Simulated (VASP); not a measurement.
Level of theory: PBEsol GGA, VASP's PBE PAW potentials (set 64) (plane waves; VASP). For the alloy's cell: Settings: 520 eV cut-off, 8×8×8 Γ-centred mesh, tetrahedra with Blöchl corrections, potentials Zr_sv N Nb_sv.

| end member | E (eV/atom) | V (Å³/atom) | gap (eV) |
|---|---|---|---|
| NbN (rock salt) | -10.9512 | 10.484 | 0.00 |
| ZrN (rock salt) | -10.7758 | 11.807 | 0.00 |

An ordered cell with a fraction 0.25 of the second end member relaxes to

```
CELL_PARAMETERS angstrom
      4.42043     0.00000     0.00000
      0.00000     4.42043     0.00000
      0.00000     0.00000     4.42043
ATOMIC_POSITIONS crystal
  Zr 0.00000 0.00000 0.00000
  N  0.50000 0.50000 0.50000
  N  0.00000 0.00000 0.50000
  N  0.00000 0.50000 0.00000
  N  0.50000 0.00000 0.00000
  Nb 0.50000 0.50000 0.00000
  Nb 0.50000 0.00000 0.50000
  Nb 0.00000 0.50000 0.50000
```

Work out from the cell and the table how far the volume deviates from the linear mean, and estimate the mixing energy against the rock-salt end members and the gap.

Its energy is -10.9012 eV/atom, so the mixing energy is 6 meV/atom. The volume of 10.797 Å³/atom lies -0.2 % from the linear mean. The cell is without a gap at this level.
